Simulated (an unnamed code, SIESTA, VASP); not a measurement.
Mn3Si (P1, 4 atoms in the cell) computed with different codes at matched settings

Self-consistent single point, at a second geometry (atoms moved at random). First geometry:

```xyz
4
Lattice="0.0000 2.8219 2.8219 2.8219 0.0000 2.8219 2.8219 2.8219 0.0000" Properties=species:S:1:pos:R:3 pbc="T T T"
Mn     1.4110     1.4110     1.4110
Mn     4.2329     4.2329     4.2329
Mn     2.8219     2.8219     2.8219
Si     0.0000     0.0000     0.0000
```
All runs started spin-polarised (each program seeds the moments in its own way).

Second geometry:
```yaml
crystal:
  lattice:
    - [0.00000, 2.82192, 2.82192]
    - [2.82192, 0.00000, 2.82192]
    - [2.82192, 2.82192, 0.00000]
  atoms:
    - { symbol: Mn, position: [0.25717, 0.25245, 0.24402] }
    - { symbol: Mn, position: [0.75027, 0.73196, 0.75588] }
    - { symbol: Mn, position: [0.50246, 0.51185, 0.49417] }
    - { symbol: Si, position: [0.99011, 0.00374, 0.00594] }
```
(Starting spins are not listed.)

Shared settings, as the unnamed code writes them: kpoints.mp_grid.grid = 7 7 7; scf.occupations.method = fermi_dirac; scf.occupations.width = 0.0073 Ry. Potentials and cutoffs stand in the table.

```csv
code,model,ΔF from the first geometry (meV/atom),pressure (GPa),largest force (eV/Å),size of the net moment (μB/atom),cutoff
SIESTA,"LDA PW92, numerical atomic orbitals DZP, PseudoDojo LDA standard norm-conserving potentials (rewritten from UPF to PSML)",12.3,-19.38,0.865,0.30,grid 300 Ry
VASP,"LDA (PZ), VASP's LDA PAW potentials (set 64)",12.1,-18.41,0.842,0.34,300 eV
unnamed code,"LDA (PW92), PAW files made with PBE",12.1,-17.30,0.846,0.31,default
```

Size of the force on each atom (eV/Å): Sizes of forces hide their directions.

```json
[
 {"code": "SIESTA", "Mn1": "0.545", "Mn2": "0.865", "Mn3": "0.304", "Si4": "0.534"},
 {"code": "VASP", "Mn1": "0.565", "Mn2": "0.842", "Mn3": "0.254", "Si4": "0.481"},
 {"code": "unnamed code", "Mn1": "0.559", "Mn2": "0.846", "Mn3": "0.267", "Si4": "0.477"}
]
```

On the unnamed code's run: it ended ferrimagnetic (site moments in μB: Mn1 -0.42, Mn2 -0.41, Mn3 2.01, Si4 0.02). This is the order reached from its start; others were not searched systematically. The program warned that a starting moment was not kept.

The spread over the programs that give each value: ΔF from the first geometry within 0.2 meV/atom; pressure within 2.08 GPa; largest force within 0.023 eV/Å; size of the net moment within 0.04 μB/atom.

SIESTA uses small atom-centred bases, whose incompleteness enters pressures, forces and empty levels differently from a plane-wave cutoff. The unnamed code's pressure is given at a fixed set of plane waves, as the other plane-wave codes print theirs; with its correction for the finite basis it is -17.06 GPa (the shift of 0.25 GPa shows how far the cutoff is from converged). The same LDA comes in different parametrisations, which differ slightly. In the pressure, SIESTA (by 1.52) lies more than 1 GPa from the median of the plane-wave programs.

VASP's run is marked for a possible Pulay error in its stress at this cutoff; no cutoff test was made.

The starting cell comes from a database of computed structures (which also holds hypothetical and non-ambient phases and stackings), without a prior relaxation at this level. For this run, on top of that: atoms moved at random.

Keys are those of the unnamed code.
